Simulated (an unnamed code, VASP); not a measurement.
# Pt (110): VASP beside the unnamed code, part 2 of 2

Aim: how closely do two programs agree when they are given the same cell, functional and k mesh? The cell is taken from a series of runs on this material, whose earlier steps may have relaxed, scaled, displaced or heated it; both programs get it as it stands. Other levels of theory on this material are compared in a session of their own.

VASP 6.6.1 and the unnamed code.

So far: Set-up; the unnamed code: single point, LDA.

## 3. VASP: single point, LDA

Level of this step: LDA; plane waves and PAW (Pt) (VASP).

The same cell, functional (in two slightly different forms), mesh and smearing now go to VASP, with its own data sets.

Lines of VASP's logs that name or quote its potential files are left out.

Contents of INCAR:

```
SYSTEM = Pt
PREC = Accurate
ENCUT = 400
EDIFF = 1E-06
NELM = 120
ISMEAR = 1
SIGMA = 0.1
LREAL = .FALSE.
ALGO = Normal
GGA = PW92
NBANDS = 62
LASPH = .TRUE.
LORBIT = 11
LWAVE = .FALSE.
LCHARG = .FALSE.
ISIF = 2
LDIPOL = .TRUE.
IDIPOL = 3
DIPOL = 0.5 0.5 0.5
LVHAR = .TRUE.
GGA_COMPAT = .FALSE.
NELMDL = -8
KPAR = 2
```

Contents of POSCAR:

```
Pt
1.0
    2.7718585823      0.0000000000      0.0000000000
    0.0000000000      3.9200000000      0.0000000000
    0.0000000000      0.0000000000     28.4733636201
Pt
10
Direct
    0.5000000000      0.5000000000      0.2809643464
    0.0000000000      1.0000000000      0.3296389361
    0.5000000000      0.5000000000      0.3783135258
    0.0000000000      1.0000000000      0.4269881155
    0.5000000000      0.5000000000      0.4756627052
    0.0000000000      1.0000000000      0.5243372948
    0.5000000000      0.5000000000      0.5730118845
    0.0000000000      1.0000000000      0.6216864742
    0.5000000000      0.5000000000      0.6703610639
    0.0000000000      1.0000000000      0.7190356536
```

Contents of KPOINTS:

```
Automatic mesh
0
Gamma
12 10 1
0 0 0
```

Potentials, in the order of the species: Pt (LDA family, release 64).

The run is started by

```
$ mpirun -np 2 vasp_std
```

Numbers of over 12 decimals in the logs are rounded to 6 here.

The log of the run:

```text
[banner, memory and clock lines left out]
running    2 mpi-ranks, on    1 nodes
 distrk:  each k-point on    1 cores,    2 groups
 distr:  one band on    1 cores,    1 groups

 POSCAR found type information on POSCAR Pt
 POSCAR found :  1 types and      10 ions
|                                                                             |
|               ----> ADVICE to this user running VASP <----                  |
|                                                                             |
|     You enforced a specific xc type in the INCAR file but a different       |
|     [... a line on the potential file left out ...]
|     I HOPE YOU KNOW WHAT YOU ARE DOING!                                     |
|                                                                             |

 LDA part: xc-table for (Slater(with rela. corr.)+PW92), standard interpolation
 POSCAR, INCAR and KPOINTS ok, starting setup
 FFT: planning ... GRIDC
 FFT: planning ... GRID_SOFT
 FFT: planning ... GRID
 WAVECAR not read
 entering main loop
       N       E                     dE             d eps       ncg     rms          rms(c)
DAV:   1     0.582130952257E+03    0.58213E+03   -0.41048E+04  5240   0.116E+03
DAV:   2    -0.426090937706E+02   -0.62474E+03   -0.58369E+03  6208   0.274E+02
DAV:   3    -0.746989757369E+02   -0.32090E+02   -0.29744E+02  6174   0.566E+01
DAV:   4    -0.757526268216E+02   -0.10537E+01   -0.10281E+01  6322   0.102E+01
DAV:   5    -0.757842630094E+02   -0.31636E-01   -0.31444E-01  6290   0.174E+00
DAV:   6    -0.757855780200E+02   -0.13150E-02   -0.13149E-02  6706   0.337E-01
DAV:   7    -0.757856144598E+02   -0.36440E-04   -0.36439E-04  6264   0.561E-02
DAV:   8    -0.757856161573E+02   -0.16974E-05   -0.16969E-05  5502   0.109E-02    0.375E+01
DAV:   9    -0.827658173474E+02   -0.69802E+01   -0.40356E+01  5744   0.343E+01    0.416E+01
DAV:  10    -0.778332153865E+02    0.49326E+01   -0.45946E+01  6304   0.417E+01    0.242E+01
DAV:  11    -0.874359158250E+02   -0.96027E+01   -0.66599E+01  5626   0.482E+01    0.340E+01
DAV:  12    -0.742591383477E+02    0.13177E+02   -0.12049E+01  5582   0.245E+01    0.145E+01
DAV:  13    -0.721480901099E+02    0.21110E+01   -0.10583E+01  5552   0.234E+01    0.106E+01
DAV:  14    -0.714260672729E+02    0.72202E+00   -0.24272E+00  5486   0.924E+00    0.472E+00
[...]
DAV:  27    -0.713322796704E+02   -0.13363E-04   -0.25330E-06  3688   0.653E-03    0.396E-03
DAV:  28    -0.713322909644E+02   -0.11294E-04   -0.13628E-06  3702   0.258E-03    0.421E-03
DAV:  29    -0.713322972634E+02   -0.62990E-05   -0.11161E-06  3458   0.438E-03    0.373E-03
DAV:  30    -0.713323021609E+02   -0.48975E-05   -0.31820E-07  3368   0.163E-03    0.597E-03
DAV:  31    -0.713323045019E+02   -0.23410E-05   -0.24832E-07  3250   0.194E-03    0.312E-03
DAV:  32    -0.713323067908E+02   -0.22888E-05   -0.43242E-07  3246   0.258E-03    0.155E-03
DAV:  33    -0.713323083137E+02   -0.15229E-05   -0.52655E-08  3154   0.827E-04    0.170E-03
DAV:  34    -0.713323089876E+02   -0.67395E-06   -0.26287E-08  3098   0.457E-04
   1 F= -.71332309E+02 E0= -.71331944E+02  d E =-.109446E-02
```

From OUTCAR (step 3):

```text
ion  position               nearest neighbor table
   1  0.500  0.500  0.281-   2 2.77   2 2.77   2 2.77   2 2.77   3 2.77
   2  0.000  0.000  0.330-   1 2.77   1 2.77   1 2.77   1 2.77   3 2.77   3 2.77   3 2.77   3 2.77
                             4 2.77
   3  0.500  0.500  0.378-   4 2.77   4 2.77   4 2.77   4 2.77   2 2.77   2 2.77   2 2.77   2 2.77
                             5 2.77   1 2.77
   4  0.000  0.000  0.427-   6 2.77   5 2.77   3 2.77   3 2.77   5 2.77   3 2.77   5 2.77   3 2.77
                             5 2.77   2 2.77
   5  0.500  0.500  0.476-   7 2.77   6 2.77   6 2.77   6 2.77   6 2.77   4 2.77   4 2.77   4 2.77
                             4 2.77   3 2.77
   6  0.000  0.000  0.524-   4 2.77   5 2.77   5 2.77   5 2.77   5 2.77   7 2.77   7 2.77   7 2.77
                             7 2.77   8 2.77
   7  0.500  0.500  0.573-   5 2.77   6 2.77   8 2.77   6 2.77   8 2.77   6 2.77   8 2.77   6 2.77
                             8 2.77   9 2.77
   8  0.000  0.000  0.622-   7 2.77   7 2.77   7 2.77   7 2.77   9 2.77   9 2.77   9 2.77   9 2.77
                             6 2.77  10 2.77
   9  0.500  0.500  0.670-  10 2.77  10 2.77  10 2.77  10 2.77   8 2.77   8 2.77   8 2.77   8 2.77
                             7 2.77
  10  0.000  0.000  0.719-   9 2.77   9 2.77   9 2.77   9 2.77   8 2.77

  LATTYP: Found a simple orthorhombic cell.
 ALAT       =     2.7718585823
 B/A-ratio  =     1.4142135623
 C/A-ratio  =    10.2723002544

 Subroutine GETGRP returns: Found  8 space group operations
 (whereof  4 operations were pure point group operations)

The static configuration has the point symmetry C_2v.
 The point group associated with its full space group is D_2h.

 Found     42 irreducible k-points:

   k-points           NKPTS =     42   k-points in BZ     NKDIM =     42   number of bands    NBANDS=     62

   dimension x,y,z NGX =    18 NGY =   28 NGZ =  192
   dimension x,y,z NGXF=    36 NGYF=   56 NGZF=  384

   ENCUT  =  400.0 eV  29.40 Ry    5.42 a.u.   4.52  6.39 46.43*2*pi/ulx,y,z

   NELECT =     100.0000    total number of electrons

 k-points in reciprocal lattice and weights: Automatic mesh
   0.00000000  0.00000000  0.00000000       0.008
   0.08333333  0.00000000  0.00000000       0.017
   0.16666667  0.00000000  0.00000000       0.017
   0.25000000  0.00000000  0.00000000       0.017
   0.33333333  0.00000000  0.00000000       0.017
   0.41666667  0.00000000  0.00000000       0.017
   0.50000000  0.00000000  0.00000000       0.008
   0.00000000  0.10000000  0.00000000       0.017
   0.08333333  0.10000000  0.00000000       0.033
[...]
0.41666667  0.50000000  0.00000000       0.017
   0.50000000  0.50000000  0.00000000       0.008

 dipolmoment           0.000000      0.000000      0.000000 electrons x Angstroem

 average (electrostatic) potential at core
       1 -70.7976       2 -71.5775       3 -71.7623       4 -71.6629       5 -71.6753
       6 -71.6753       7 -71.6629       8 -71.7623       9 -71.5775      10 -70.7976

 E-fermi :   2.4855

 k-point     1 :       0.0000    0.0000    0.0000
  band No.  band energies     occupation
    ...
     47       1.8309      2.00000
     48       1.9708      2.00000
     49       2.2166      2.00095
     50       2.4749      1.17892
     51       2.4883      0.95253
     52       2.5417      0.19587
     53       2.5571      0.06916
     54       2.8136     -0.00004
     55       2.9553     -0.00000
     56       3.6742     -0.00000
    ...

 k-point     2 :       0.0833    0.0000    0.0000
  band No.  band energies     occupation
    ...
     48       2.0355      2.00000
     49       2.1442      2.00002
     50       2.2843      2.01537
     51       2.3784      2.06204
     52       2.4366      1.72865
     53       2.6195     -0.06747
     54       2.7508     -0.00114
     55       2.9505     -0.00000
     56       3.7414     -0.00000
     57       5.1611      0.00000
    ...

 k-point     3 :       0.1667    0.0000    0.0000
  band No.  band energies     occupation
    ...
     47       1.6766      2.00000
     48       1.9237      2.00000
     49       1.9315      2.00000
     50       2.1837      2.00017
     51       2.2903      2.01862
     52       2.6552     -0.03733
     53       2.7743     -0.00035
     54       2.8952     -0.00000
     55       2.9357     -0.00000
     56       3.9491     -0.00000
    ...

  Total      -13.6304964     -9.9366943     -7.8566229      0.0000000      0.0000000      0.0000000
  in kB      -70.5872635    -51.4584381    -40.6865233      0.0000000      0.0000000      0.0000000
  external PRESSURE =     -54.2440750 kB  Pullay stress =       0.0000000 kB

  energy-cutoff  :      400.00
  volume of cell :      309.38
      direct lattice vectors                 reciprocal lattice vectors
     2.771858582  0.000000000  0.000000000     0.360768766  0.000000000  0.000000000
     0.000000000  3.920000000  0.000000000     0.000000000  0.255102041  0.000000000
     0.000000000  0.000000000 28.473363620     0.000000000  0.000000000  0.035120543

 POSITION                                       TOTAL-FORCE (eV/Angst)
 -----------------------------------------------------------------------------------
      1.38593      1.96000      8.00000         0.000000      0.000000      1.327855
      0.00000      0.00000      9.38593         0.000000      0.000000     -0.933341
      1.38593      1.96000     10.77186         0.000000      0.000000     -0.038290
      0.00000      0.00000     12.15779         0.000000      0.000000      0.143880
      1.38593      1.96000     13.54372         0.000000      0.000000     -0.078978
      0.00000      0.00000     14.92965         0.000000      0.000000      0.078978
      1.38593      1.96000     16.31558         0.000000      0.000000     -0.143880
      0.00000      0.00000     17.70151         0.000000      0.000000      0.038290
      1.38593      1.96000     19.08743         0.000000      0.000000      0.933341
      0.00000      0.00000     20.47336         0.000000      0.000000     -1.327855
 -----------------------------------------------------------------------------------
    total drift:                                0.000000      0.000000      0.000000

  FREE ENERGIE OF THE ION-ELECTRON SYSTEM (eV)
  ---------------------------------------------------
  free  energy   TOTEN  =       -71.3323089876 eV

  energy  without entropy=      -71.3312145253  energy(sigma->0) =      -71.33194417

 vacuum level on the upper side and lower side of the slab         8.128         8.128

 total charge
# of ion       s       p       d       tot
------------------------------------------
    1        0.606   0.355   8.070   9.032
    2        0.634   0.571   8.009   9.214
    3        0.640   0.611   8.032   9.282
    4        0.640   0.609   8.058   9.307
    5        0.639   0.612   8.055   9.306
    6        0.639   0.612   8.055   9.306
    7        0.640   0.609   8.058   9.307
    8        0.640   0.611   8.032   9.282
    9        0.634   0.571   8.009   9.214
   10        0.606   0.355   8.070   9.032
--------------------------------------------------
tot          6.317   5.515  80.449  92.281

[... 3 further parts left out ...]
```

## 4. Comparison

Known differences besides the potentials themselves: the data sets hold 180 valence electrons in the unnamed code (on its default PAW (the set named soft_2) files) and 100 in VASP; the cutoff is 420 eV in the unnamed code and 400 eV in VASP; VASP's log shows a relativistic correction to its local exchange, the unnamed code's none. Total energies have different zeros and are not compared.

Both answers:

| quantity | unnamed code | VASP | difference |
| --- | --- | --- | --- |
| work function, lower of the two faces (eV) | 5.66 | 5.64 | +0.01 |
| work function, higher of the two faces (eV) | 5.66 | 5.64 | +0.01 |

Where the cell holds vacuum, a pressure given here is an average over it and none of the material.

## 5. Results

| Item | Value |
| --- | --- |
| difference in work function, higher of the two faces (single point, LDA) | 0.015 eV |

**Reading.** The difference in work function, higher of the two faces is 0.015 eV (single point, LDA). The data sets hold unlike numbers of valence electrons (180 in the unnamed code and 100 in VASP), so part of the differences may come from the potentials. 3 further pairs of this series are not shown here. How closely two codes agree says nothing of how well the functional describes the real material.

[Lines on the potential files, build, host, timing and source positions are cut from VASP's logs without a mark.]

[Logs are printed without paths, hosts, clocks, repeated set-up lines and the standing remarks that a program may print on its own settings, such as how far it seeks lower states.]

[Hosts, paths, dates, database ids (printed as entryN), source tags and the programs' standing remarks are cut or masked in the printed files.]

[VASP runs that did not converge can be left out without a line of their own.]
